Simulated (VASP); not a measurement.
# Li2Pt (P6/mmm) in VASP: further runs

Li2Pt is run at these levels: PBEsol; tasks: single point, relaxation of cell and atoms.

All numbers are computed with VASP 6.6.1; they aren't measurements. Logs are shortened: lines on timing, memory, paths and dates and some standing lists are left out, and cuts for length are marked.

**1. The cell of the first run**

It takes space group P6/mmm (No. 191, hexagonal). Conventional cell: a = 4.187 Å, b = 4.187 Å, c = 2.627 Å, α = 90.00°, β = 90.00°, γ = 120.00°. Pt (site symmetry 6/mmm) has 2 Pt at 2.63 Å and 12 Li at 2.75 Å within 3.5 Å. Li (site symmetry -6m2) has 5 Li at 2.42 to 2.63 Å and 6 Pt at 2.75 Å within 3.2 Å.

**2. Single point, PBEsol**

Input file INCAR:

```
PREC = Accurate ; ENCUT = 520
EDIFF = 1E-6 ; ISMEAR = -1
SIGMA = 0.1 ; LREAL = False
LASPH = True ; NELM = 100
ALGO = Normal ; ISIF = 2
LWAVE = False ; LCHARG = False
GGA = PS ; NBANDS = 15
```

Input file KPOINTS:

```
regular mesh
0
Gamma
  8 8 7
```

Input file POSCAR:

```
Li2Pt
1.0
    4.1874961457      0.0000000000      0.0000000000
   -2.0937480728      3.6264780404      0.0000000000
    0.0000000000      0.0000000000      2.6271724504
Pt Li
1 2
Direct
    0.0000000000      0.0000000000      0.0000000000
    0.3333333333      0.6666666667      0.5000000000
    0.6666666667      0.3333333333      0.5000000000
```

Potentials or basis: VASP PAW PBE potentials, release 64 (Pt, Li_sv).

Started as:

```console
> cat potpaw_PBE.64/Pt/POTCAR potpaw_PBE.64/Li_sv/POTCAR > POTCAR
> mpirun -np 1 vasp_std > vasp.out
```

OUTCAR:

```text
PREC = Accurate
   ENCUT = 520
   EDIFF = 1E-6
   ISMEAR = -1
   LREAL = False
   LASPH = True
   NELM = 100
   ISIF = 2
   GGA = PS

 ion  position               nearest neighbor table
   1  0.000  0.000  0.000-   2 2.75   3 2.75   2 2.75   3 2.75   2 2.75   2 2.75   3 2.75   3 2.75
                             3 2.75   3 2.75   2 2.75   2 2.75
   2  0.333  0.667  0.500-   3 2.42   3 2.42   3 2.42   1 2.75   1 2.75   1 2.75   1 2.75   1 2.75
                             1 2.75
   3  0.667  0.333  0.500-   2 2.42   2 2.42   2 2.42   1 2.75   1 2.75   1 2.75   1 2.75   1 2.75
                             1 2.75

  LATTYP: Found a hexagonal cell.
 ALAT       =     4.1874961457
 C/A-ratio  =     0.6273850432

  Lattice vectors:

 A1 = (   4.1874961457,   0.0000000000,   0.0000000000)
 A2 = (  -2.0937480728,   3.6264780404,   0.0000000000)
 A3 = (   0.0000000000,   0.0000000000,   2.6271724504)

Analysis of symmetry for initial positions (statically):
=====================================================================
 Subroutine PRICEL returns:
 Original cell was already a primitive cell.

 Routine SETGRP: Setting up the symmetry group for a
 hexagonal supercell.

 Subroutine GETGRP returns: Found 24 space group operations
 (whereof 24 operations were pure point group operations)
 out of a pool of 24 trial point group operations.

The static configuration has the point symmetry D_6h.

Analysis of symmetry for dynamics (positions and initial velocities):
=====================================================================
 Subroutine PRICEL returns:
 Original cell was already a primitive cell.

 Routine SETGRP: Setting up the symmetry group for a
 hexagonal supercell.

 Subroutine GETGRP returns: Found 24 space group operations
 (whereof 24 operations were pure point group operations)
 out of a pool of 24 trial point group operations.

The dynamic configuration has the point symmetry D_6h.

 Subroutine INISYM returns: Found 24 space group operations
 (whereof 24 operations are pure point group operations),
 and found     1 'primitive' translations

----------------------------------------------------------------------------------------

                                     Primitive cell

  volume of cell :      39.8959

  direct lattice vectors                    reciprocal lattice vectors
     4.187496146  0.000000000  0.000000000     0.238806190  0.137874818  0.000000000
    -2.093748073  3.626478040  0.000000000     0.000000000  0.275749636  0.000000000
     0.000000000  0.000000000  2.627172450     0.000000000  0.000000000  0.380637365

  length of vectors
     4.187496146  4.187496146  2.627172450     0.275749636  0.275749636  0.380637365

  position of ions in fractional coordinates (direct lattice)
     0.000000000  0.000000000  0.000000000
     0.333333333  0.666666667  0.500000000
     0.666666667  0.333333333  0.500000000

  ion indices of the primitive-cell ions
   primitive index   ion index
                 1           1
                 2           2
                 3           3

----------------------------------------------------------------------------------------

 KPOINTS: regular mesh

Automatic generation of k-mesh.
 Grid dimensions read from file:
 generate k-points for:    8    8    7

 Generating k-lattice:

  Cartesian coordinates                     Fractional coordinates (reciprocal lattice)
     0.029850774  0.017234352  0.000000000     0.125000000  0.000000000  0.000000000
     0.000000000  0.034468705  0.000000000     0.000000000  0.125000000  0.000000000
     0.000000000  0.000000000  0.054376766     0.000000000  0.000000000  0.142857143

  Length of vectors
     0.034468705  0.034468705  0.054376766

  Shift w.r.t. Gamma in fractional coordinates (k-lattice)
     0.000000000  0.000000000  0.000000000

 Subroutine IBZKPT returns following result:
 ===========================================

 Found     40 irreducible k-points:

 Following reciprocal coordinates:
            Coordinates               Weight
  0.000000  0.000000  0.000000      1.000000
  0.125000  0.000000  0.000000      6.000000
  0.250000  0.000000  0.000000      6.000000
  0.375000 -0.000000  0.000000      6.000000
  0.500000  0.000000  0.000000      3.000000
  0.125000  0.125000  0.000000      6.000000
[... 16 lines left out ...]
  0.250000  0.000000  0.285714     12.000000
  0.375000 -0.000000  0.285714     12.000000
 [... further k-points ...]
   k-points           NKPTS =     40   k-points in BZ     NKDIM =     40   number of bands    NBANDS=     15
   number of dos      NEDOS =    301   number of ions     NIONS =      3
   total plane-waves  NPLWV =  20480
   dimension x,y,z NGX =    32 NGY =   32 NGZ =   20
   dimension x,y,z NGXF=    64 NGYF=   64 NGZF=   40
   ions per type =               1   2
   NGX,Y,Z   is equivalent  to a cutoff of  12.70, 12.70, 12.66 a.u.
   NGXF,Y,Z  is equivalent  to a cutoff of  25.41, 25.41, 25.31 a.u.
 SYSTEM =  unknown system
   PREC   = accura    normal or accurate (medium, high low for compatibility)
   ISTART =      0    job   : 0-new  1-cont  2-samecut
   ICHARG =      2    charge: 1-file 2-atom 10-const
   ISPIN  =      1    spin polarized calculation?
   LNONCOLLINEAR =      F non collinear calculations
   LSORBIT =      F    spin-orbit coupling
   LASPH  =      T    aspherical Exc in radial PAW
   ENCUT  =  520.0 eV  38.22 Ry    6.18 a.u.   7.79  7.79  4.88*2*pi/ulx,y,z
   NELM   =    100;   NELMIN=  2; NELMDL= -5     # of ELM steps
   EDIFF  = 0.1E-05   stopping-criterion for ELM
   LREAL  =      F    real-space projection
   EDIFFG = 0.1E-04   stopping-criterion for IOM
   NSW    =      0    number of steps for IOM
   IBRION =     -1    ionic relax: 0-MD 1-quasi-New 2-CG
   NFREE  =      0    steps in history (QN), initial steepest desc. (CG)
   ISIF   =      2    stress and relaxation
   ISYM   =      2    0-nonsym 1-usesym 2-fastsym
   POTIM  = 0.5000    time-step for ionic-motion
   TEBEG  =    0.0;   TEEND  =   0.0 temperature during run
   PSTRESS=    0.0 pullay stress
   NELECT =      16.0000    total number of electrons
   NUPDOWN=      -1.0000    fix difference up-down
   EMIN   =  10.00;   EMAX   =-10.00  energy-range for DOS
   EFERMI =   0.00;   METHOD = LEGACY
   ISMEAR =    -1;   SIGMA  =   0.10  broadening in eV -4-tet -1-fermi 0-gaus
   EFERMI_NEDOS =   21; number of points for ismear=-14 and -15
   IALGO  =     38    algorithm
   IMIX   =      4    mixing-type and parameters
     AMIX     =   0.40;   BMIX     =  1.00
     AMIX_MAG =   1.60;   BMIX_MAG =  1.00
  volume/ion in A,a.u.               =      13.30        89.74
  Fermi-wavevector in a.u.,A,eV,Ry     =   1.207273  2.281415 19.830600  1.457508
  Thomas-Fermi vector in A             =   2.342916
   LORBIT       =      0    0 simple, 1 ext, 2 COOP (PROOUT), +10 PAW based schemes
   GGA     = PS    functional components
   LHFCALC =     F    Hartree Fock is set to
   AEXX    =    0.0000 exact exchange contribution
   IVDW    =     0    specifies the selected vdW correction
   LEPSILON=     F    determine dielectric tensor
   LRPA    =     F    only Hartree local field effects (RPA)
 non-spin polarized calculation
  energy-cutoff  :      520.00
  volume of cell :       39.90
 maximum number of plane-waves:      1095
 NGX is ok and might be reduce to    32
   NGX = 15   NGY = 15   NGZ =  9

 number of electron      15.9999993 magnetization

 Free energy of the ion-electron system (eV)
  ---------------------------------------------------
  ext. energy  EPLUGINS =         0.00000000
  ---------------------------------------------------
  free energy    TOTEN  =       -12.28904528 eV

  energy without entropy =      -12.24266342  energy(sigma->0) =      -12.26585435

 E-fermi :   5.2718     XC(G=0): -10.3531

 val. band max:        5.2570172121   @ k =   0.1250   0.1250   0.4286
 cond. band min:       5.2894355901   @ k =   0.2500   0.0000   0.4286
 fundamental gap:      0.0324183779
 Fermi energy:         5.2717535424

 k-point     1 :       0.0000    0.0000    0.0000
  band No.  band energies     occupation
      1     -39.8001      2.00000
      2     -39.6869      2.00000
      3      -1.6260      2.00000
      4       0.6066      2.00000
      5       1.8135      2.00000
      6       1.8135      2.00000
      7       4.5647      1.99830
      8       4.5647      1.99830
      9       8.9337      0.00000
     10       8.9337      0.00000
     11      11.5925      0.00000
     12      11.5925      0.00000
     13      14.3164      0.00000
     14      15.2265      0.00000
     15      17.3903      0.00000

 k-point     2 :       0.1250    0.0000    0.0000
  band No.  band energies     occupation
      1     -39.7961      2.00000
      2     -39.6904      2.00000
      3      -1.5426      2.00000
      4       0.6709      2.00000
      5       1.8153      2.00000
      6       1.9222      2.00000
      7       4.5468      1.99858
      8       4.5612      1.99836
      9       7.8181      0.00000
     10       8.2126      0.00000
     11      12.2095      0.00000
     12      12.4801      0.00000
     13      14.6595      0.00000
     14      15.8677      0.00000
     15      17.6376      0.00000

 k-point     3 :       0.2500    0.0000    0.0000
  band No.  band energies     occupation
      1     -39.7853      2.00000
      2     -39.7010      2.00000
      3      -1.3414      2.00000
      4       0.8683      2.00000
      5       1.8666      2.00000
      6       2.2250      2.00000
      7       4.5044      1.99907
      8       4.5528      1.99849
      9       6.0275      0.00104
     10       7.0451      0.00000
     11      12.6371      0.00000
     12      14.1624      0.00000
     13      15.5422      0.00000
     14      17.7163      0.00000
     15      18.3472      0.00000
[... 343 lines left out ...]
 k-point    23 :       0.2500    0.0000    0.2857
  band No.  band energies     occupation
      1     -39.7631      2.00000
      2     -39.6820      2.00000
      3       0.8640      2.00000
      4       1.9484      2.00000
      5       2.0347      2.00000
      6       2.6147      2.00000
      7       2.6770      2.00000
      8       2.8809      2.00000
      9       8.0487      0.00000
     10       9.8805      0.00000
     11      12.0150      0.00000
     12      13.3313      0.00000
     13      13.8635      0.00000
     14      15.1426      0.00000
     15      18.7907      0.00000

 k-point    24 :       0.3750   -0.0000    0.2857
  band No.  band energies     occupation
      1     -39.7492      2.00000
      2     -39.6958      2.00000
      3       1.3233      2.00000
      4       1.7754      2.00000
      5       1.9580      2.00000
      6       2.6606      2.00000
      7       2.9897      2.00000
      8       3.1285      2.00000
      9       6.2640      0.00010
     10       9.1597      0.00000
     11      12.4380      0.00000
     12      13.4739      0.00000
     13      14.3001      0.00000
     14      16.8349      0.00000
     15      19.0914      0.00000

 [... further k-points ...]
[... 5 lines left out ...]
  --------------------------------------------------------------------------------------
  -------------------------------------------------------------------------------------
  Total       -0.0245586     -0.0245586     -0.0413681     -0.0000000     -0.0000000      0.0000000
  in kB       -0.9862470     -0.9862470     -1.6612990     -0.0000000     -0.0000000      0.0000000
  external PRESSURE =      -1.2112643 kB  Pullay stress =       0.0000000 kB

 VOLUME and BASIS-vectors are now :
 -----------------------------------------------------------------------------
  energy-cutoff  :      520.00
  volume of cell :       39.90
      direct lattice vectors                 reciprocal lattice vectors
     4.187496146  0.000000000  0.000000000     0.238806190  0.137874818  0.000000000
    -2.093748073  3.626478040  0.000000000     0.000000000  0.275749636  0.000000000
     0.000000000  0.000000000  2.627172450     0.000000000  0.000000000  0.380637365

 POSITION                                       TOTAL-FORCE (eV/Angst)
 -----------------------------------------------------------------------------------
      0.00000      0.00000      0.00000         0.000000      0.000000      0.000000
     -0.00000      2.41765      1.31359        -0.000000      0.000000      0.000000
      2.09375      1.20883      1.31359         0.000000     -0.000000      0.000000
 -----------------------------------------------------------------------------------
    total drift:                                0.000000     -0.000000     -0.000000

  FREE ENERGIE OF THE ION-ELECTRON SYSTEM (eV)
  ---------------------------------------------------
  free  energy   TOTEN  =       -12.2890452828 eV

  energy  without entropy=      -12.2426634167  energy(sigma->0) =      -12.26585435
```

Wall time 7.8 s (1 thread of Intel Xeon 6975P-C (Granite Rapids), shared host); peak memory 0.17 GiB.

Results:

- Free energy: -12.2890 eV
- Band gap on the k mesh: zero (bands 8 and 9 overlap by 1.05 eV)

Levels at points of the mesh, in eV from the Fermi level:
```
           k point  band 4  band 5  band 6  band 7  band 8  band 9  band 10  band 11  band 12  band 13
(0.00, 0.00, 0.00)   -4.67   -3.46   -3.46   -0.71   -0.71    3.66     3.66     6.32     6.32     9.04
(0.50, 0.00, 0.00)   -4.06   -2.44   -2.43   -2.05   -0.83   -0.73     0.38     7.52    12.04    12.51
```

Caveat: the cutoff is under 1.25 times the usual one of these potentials, so pressure, stress and relaxed cells hold a basis-set (Pulay) error; the PAW data sets were made with another functional, which shifts forces and pressure a little; spin-orbit coupling is left out, which moves the levels of the heavy elements.

**3. Relaxation of cell and atoms, PBEsol**

This run uses another cell than the first one, of 13.50 Å³/atom.

Input file INCAR:

```
PREC = Accurate ; ENCUT = 600
EDIFF = 1E-7 ; ISMEAR = -1
SIGMA = 0.1 ; LREAL = False
LASPH = True ; NELM = 80
ALGO = Normal ; ISIF = 3
LWAVE = False ; LCHARG = False
GGA = PS ; IBRION = 2
NSW = 80 ; EDIFFG = -0.03
```

KPOINTS is that of step 2.

Input file POSCAR:

```
Li2Pt
1.0
    3.4900000000      0.0000000000      0.0000000000
   -1.7450000000      3.0224286592      0.0000000000
    0.0000000000      0.0000000000      3.8390000000
Pt Li
1 2
Direct
    0.0000000000      0.0000000000      0.0000000000
    0.3333333333      0.6666666667      0.5000000000
    0.6666666667      0.3333333333      0.5000000000
```

Potentials or basis: VASP PAW PBE potentials, release 64 (Pt, Li_sv).

Started as:

```console
> cat potpaw_PBE.64/Pt/POTCAR potpaw_PBE.64/Li_sv/POTCAR > POTCAR
> mpirun -np 1 vasp_std > vasp.out
```

Run time: 1.7 min. Hardware: 1 thread of Intel Xeon 6975P-C (Granite Rapids), shared host; peak memory 0.19 GiB.

It converged, with:

- Free energy: -12.2637 eV
- Relaxed volume: 13.07 Å³/atom
- Relaxed cell: a = 4.145 Å, b = 4.145 Å, c = 2.636 Å, α = 90.00°, β = 90.00°, γ = 120.00°
- Space group after relaxing (to 0.1 Å): P6/mmm (No. 191)
- Energy gained by relaxing: 534.2 meV/atom
- Ionic steps: 14
- Pressure after relaxing: 0.1 GPa
- Band gap on the k mesh: zero (bands 8 and 9 overlap by 1.05 eV)

Step by step:
```csv
step,energy change (eV),largest force (eV/Å),pressure (GPa),volume (Å³)
1,0.0000,0.0000,-5.82,40.49
2,-0.3854,0.0000,-1.43,37.59
3,-0.5231,0.0000,40.09,28.56
4,-0.7923,0.0000,7.52,33.85
5,-0.8407,0.0000,20.63,30.97
6,-0.8635,0.0000,14.98,32.00
7,-1.0673,0.0000,14.95,32.40
8,-1.2281,0.0000,21.81,32.97
9,-1.4724,0.0000,8.99,36.81
10,-1.4904,0.0000,4.60,38.70
11,-1.4913,0.0000,5.33,38.35
12,-1.5733,0.0000,2.50,38.78
13,-1.6011,0.0000,0.57,39.12
14,-1.6025,0.0000,0.08,39.21
```

Final structure:
```xyz
3
Lattice="4.1447 0.0000 0.0000 -2.0723 3.5894 0.0000 0.0000 0.0000 2.6359" Properties=species:S:1:pos:R:3 pbc="T T T"
Pt   -2.0723    3.5894    2.6359
Li    0.0000    2.3929    1.3180
Li    2.0723    1.1965    1.3180
```

Levels at points of the mesh, in eV from the Fermi level:
```csv
k point,band 4,band 5,band 6,band 7,band 8,band 9,band 10,band 11,band 12
"(0.00, 0.00, 0.00)",-4.64,-3.47,-3.47,-0.73,-0.73,3.83,3.83,6.51,6.51
"(0.50, 0.00, 0.00)",-4.05,-2.40,-2.38,-2.00,-0.86,-0.75,0.45,7.82,12.34
```

Caveat: the cutoff is under 1.25 times the usual one of these potentials, so pressure, stress and relaxed cells hold a basis-set (Pulay) error; a cell axis changed by over 15 % at a fixed basis, so the end point is rough; the PAW data sets were made with another functional, which shifts forces and pressure a little; spin-orbit coupling is left out, which moves the levels of the heavy elements.

**4. Relaxation of cell and atoms, PBEsol, target pressure 10 GPa, at which the enthalpy is minimised**

This run uses another cell than the first one, of 13.50 Å³/atom.

Input file INCAR:

```
PREC     = Accurate       # precision mode
ENCUT    = 600            # plane-wave cutoff, eV
EDIFF    = 1E-6           # SCF threshold, eV
ISMEAR   = -1             # smearing method
SIGMA    = 0.1            # smearing width, eV
LREAL    = False          # projectors in reciprocal space
LASPH    = True           # aspherical terms in the spheres
NELM     = 100            # most SCF steps
ALGO     = Normal         # electronic algorithm
ISIF     = 3              # what is computed and relaxed
LWAVE    = False          # write WAVECAR
LCHARG   = False          # write CHGCAR
GGA      = PS             # functional
IBRION   = 2              # ionic algorithm
NSW      = 80             # ionic steps
EDIFFG   = -0.03          # ionic threshold
PSTRESS  = 100.0
```

Input file KPOINTS:

```
Automatic mesh
0
Gamma
  8 8 7
```

POSCAR is that of step 3.

Started as:

```console
> cat potpaw_PBE.64/Pt/POTCAR potpaw_PBE.64/Li_sv/POTCAR > POTCAR
> mpirun -np 1 vasp_std > vasp.out
```

Wall time 61 s (1 thread of Intel Xeon 6975P-C (Granite Rapids), shared host); peak memory 0.19 GiB.

It converged, with:

```yaml
Free_energy: -12.1452 eV
Relaxed_volume: 11.72 Å³/atom
Relaxed_cell: a = 3.939 Å, b = 3.939 Å, c = 2.617 Å, α = 90.00°, β = 90.00°, γ = 120.00°
Space_group_after_relaxing_to_0.1_Å: P6/mmm (No. 191)
Energy_change_on_relaxing_the_run_minimises_the_enthalpy: -494.7 meV/atom
Ionic_steps: 10
Pressure_after_relaxing: 9.9 GPa
Band_gap_on_the_k_mesh: zero (bands 8 and 9 overlap by 1.05 eV)
```

Stress tensor (GPa, compression positive):
```
9.94 0.00 0.00
0.00 9.94 0.00
0.00 0.00 9.67
```

The path:
```csv
step,energy change (eV),largest force (eV/Å),pressure (GPa),volume (Å³)
1,0.0000,0.0000,-5.67,40.49
2,-0.3168,0.0000,8.52,33.15
3,-0.2700,0.0000,16.90,30.98
4,-0.6718,0.0000,20.20,30.76
5,-0.8383,0.0000,31.67,29.94
6,-1.2514,0.0000,20.22,32.63
7,-1.4062,0.0000,14.79,34.36
8,-1.4225,0.0000,13.89,34.62
9,-1.4649,0.0000,11.51,34.93
10,-1.4840,0.0000,9.85,35.17
```

Final structure:
```
CELL_PARAMETERS angstrom
3.93948 0.00000 0.00000
-1.96974 3.41169 0.00000
0.00000 0.00000 2.61670
ATOMIC_POSITIONS crystal
Pt 0.00000 0.00000 0.00000
Li 0.33333 0.66667 0.50000
Li 0.66667 0.33333 0.50000
```

Levels at points of the mesh, in eV from the Fermi level:
```tsv
k point	band 4	band 5	band 6	band 7	band 8	band 9	band 10	band 11	band 12
(0.00, 0.00, 0.00)	-4.86	-3.73	-3.73	-0.78	-0.78	4.49	4.49	7.40	7.40
(0.50, 0.00, 0.00)	-4.28	-2.43	-2.30	-1.94	-1.00	-0.82	0.64	9.19	13.35
```

Caveat: the cutoff is under 1.25 times the usual one of these potentials, so pressure, stress and relaxed cells hold a basis-set (Pulay) error; the cell is relaxed towards a set pressure, so the run minimises the enthalpy, not the energy; a cell axis changed by over 15 % at a fixed basis, so the end point is rough; the PAW data sets were made with another functional, which shifts forces and pressure a little; spin-orbit coupling is left out, which moves the levels of the heavy elements.

[end of part 1 of 2]
